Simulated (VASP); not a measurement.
Method: PBE GGA, VASP's PBE PAW potentials (set 64) (plane waves; VASP).

The input files of a VASP run:

### KPOINTS
```
Automatic mesh
0
Gamma
7 7 2
0 0 0
```

File POSCAR:
```
Te2Mo
1
    3.5504235917     0.0000000000    -0.0000000000
   -1.7752117959     3.0747565498     0.0000000000
   -0.0000000000     0.0000000000    15.2654376355
Te Mo
4 2
Direct
  0.3333330000   0.6666670000   0.6316631694
  0.6666670000   0.3333330000   0.3683368306
  0.6666670000   0.3333330000   0.1316631694
  0.3333330000   0.6666670000   0.8683368306
  0.3333330000   0.6666670000   0.2500000000
  0.6666670000   0.3333330000   0.7500000000
```

INCAR:
```
! general
SYSTEM  = Te2Mo
PREC    = Accurate
ENCUT   = 480
LREAL   = F   ! projection in real space or not
LASPH   = T   ! aspherical one-centre terms

! electronic loop
EDIFF   = 1E-6   ! SCF stop (eV)
NELM    = 100   ! most electronic steps
ALGO    = Normal   ! blocked Davidson
LMAXMIX = 4

! smearing
ISMEAR  = 0
SIGMA   = 0.05   ! width (eV)

! functional
GGA     = PE   ! PBE

! ions
IBRION  = 2   ! conjugate gradients
NSW     = 60   ! most ionic steps
ISIF    = 3
EDIFFG  = -0.02   ! ionic stop

! output
LWAVE   = F
LCHARG  = F
```

POTCAR, in this order: Te Mo (PBE.64 set). Program: vasp_std.

What VASP printed:

**OSZICAR**
```
       N       E                     dE             d eps       ncg     rms          rms(c)
DAV:   1     0.174545662673E+03    0.17455E+03   -0.13550E+04   704   0.127E+03
DAV:   2    -0.224846663629E+02   -0.19703E+03   -0.19157E+03   952   0.225E+02
DAV:   3    -0.370194098021E+02   -0.14535E+02   -0.14463E+02   910   0.602E+01
DAV:   4    -0.374878730673E+02   -0.46846E+00   -0.46707E+00  1066   0.116E+01
DAV:   5    -0.374980803107E+02   -0.10207E-01   -0.10202E-01   930   0.176E+00    0.213E+01
DAV:   6    -0.366706183653E+02    0.82746E+00   -0.93240E+00  1006   0.131E+01    0.958E+00
DAV:   7    -0.366162306428E+02    0.54388E-01   -0.11021E+01   942   0.145E+01    0.725E+00
DAV:   8    -0.361161921468E+02    0.50004E+00   -0.19044E+00   972   0.626E+00    0.266E+00
DAV:   9    -0.360947750477E+02    0.21417E-01   -0.37705E-01  1048   0.279E+00    0.731E-01
DAV:  10    -0.360928888831E+02    0.18862E-02   -0.25979E-02   964   0.813E-01    0.241E-01
DAV:  11    -0.360934566560E+02   -0.56777E-03   -0.29807E-03  1034   0.298E-01    0.120E-01
DAV:  12    -0.360933257878E+02    0.13087E-03   -0.82802E-04  1034   0.138E-01    0.406E-02
DAV:  13    -0.360933589182E+02   -0.33130E-04   -0.81171E-05   908   0.491E-02    0.162E-02
DAV:  14    -0.360933615626E+02   -0.26443E-05   -0.16025E-05   898   0.209E-02    0.947E-03
DAV:  15    -0.360933620603E+02   -0.49769E-06   -0.90950E-06  1010   0.131E-02
   1 F= -.36093362E+02 E0= -.36093362E+02  d E =-.360934E+02
```

**OUTCAR**
```
------------------------ aborting loop because EDIFF is reached ----------------------------------------
  FORCE on cell =-STRESS in cart. coord.  units (eV):
  Direction    XX          YY          ZZ          XY          YZ          ZX
  --------------------------------------------------------------------------------------
  Total        0.0138335      0.0138335     -0.0622521     -0.0000000      0.0000000      0.0000000
  in kB        0.1329970      0.1329969     -0.5985008     -0.0000000      0.0000000      0.0000000
  external PRESSURE =      -0.1108356 kB  Pullay stress =       0.0000000 kB
  volume of cell :      166.65
      direct lattice vectors                 reciprocal lattice vectors
     3.550423592  0.000000000  0.000000000     0.281656533  0.162614500  0.000000000
    -1.775211796  3.074756550  0.000000000     0.000000000  0.325229001  0.000000000
     0.000000000  0.000000000 15.265437635     0.000000000  0.000000000  0.065507457
 POSITION                                       TOTAL-FORCE (eV/Angst)
 -----------------------------------------------------------------------------------
     -0.00000      2.04984      9.64261        -0.000000      0.000000      0.009834
      1.77521      1.02492      5.62282         0.000000     -0.000000     -0.009834
      1.77521      1.02492      2.00990        -0.000000      0.000000      0.009834
     -0.00000      2.04984     13.25554        -0.000000      0.000000     -0.009834
     -0.00000      2.04984      3.81636         0.000000      0.000000     -0.000000
      1.77521      1.02492     11.44908        -0.000000     -0.000000     -0.000000
 -----------------------------------------------------------------------------------
    total drift:                               -0.000388      0.000189     -0.000000
  FREE ENERGIE OF THE ION-ELECTRON SYSTEM (eV)
  ---------------------------------------------------
  free  energy   TOTEN  =       -36.0933620603 eV

  energy  without entropy=      -36.0933620603  energy(sigma->0) =      -36.09336206

 reached required accuracy - stopping structural energy minimisation
```
(Selected blocks of OUTCAR.)

File OUTCAR:
```
 val. band max:        5.4908982451   @ k =   0.0000   0.0000   0.0000

 cond. band min:       6.7060902051   @ k =   0.2857   0.1429   0.0000


 Fermi energy:         5.7395995386

 k-point     1 :       0.0000    0.0000    0.0000
  band No.  band energies     occupation
      1      -7.0086      2.00000
      2      -6.9112      2.00000
      3      -6.1419      2.00000
      4      -5.9847      2.00000
      5       0.3627      2.00000
      6       0.9639      2.00000
      7       3.1802      2.00000
      8       3.9405      2.00000
      9       3.9405      2.00000
     10       3.9445      2.00000
     11       3.9445      2.00000
     12       4.7066      2.00000
     13       4.7066      2.00000
     14       4.7157      2.00000
     15       4.7157      2.00000
     16       4.7359      2.00000
     17       4.8475      2.00000
     18       5.4909      2.00000
     19       8.6540      0.00000
     20       8.6540      0.00000
     21       8.6953      0.00000
     22       8.6954      0.00000

 k-point     2 :       0.1429    0.0000    0.0000
  band No.  band energies     occupation
      1      -6.7408      2.00000
      2      -6.6453      2.00000
      3      -5.9426      2.00000
      4      -5.7943      2.00000
      5       0.6577      2.00000
      6       1.2487      2.00000
      7       2.9722      2.00000
      8       3.3511      2.00000
      9       3.3673      2.00000
     10       3.7471      2.00000
     11       4.1602      2.00000
     12       4.1696      2.00000
     13       4.3707      2.00000
     14       4.3853      2.00000
     15       4.6290      2.00000
     16       4.8756      2.00000
     17       5.2228      2.00000
     18       5.3049      2.00000
     19       7.7005      0.00000
     20       7.8495      0.00000
     21       7.9202      0.00000
     22       7.9565      0.00000

 k-point     3 :       0.2857    0.0000    0.0000
  band No.  band energies     occupation
      1      -6.0199      2.00000
...
```

Without a dispersion term in the relaxation, distances and binding between the weakly bound layers, chains or molecules are unreliable, and so is what depends on them. Spin-orbit coupling is left out, though it shifts the bands of the heavy elements here. The band edges printed are the extremes on the 7×7×2 mesh only. That mesh misses the K point, where this layered compound has valleys near both band edges, so the true gap can be smaller and its edges can lie elsewhere.

The structure comes from a computed database's Te2Mo entry (P6_3/mmc); how it stands against other phases isn't given here. It was relaxed first. The start is the result of an earlier pass.
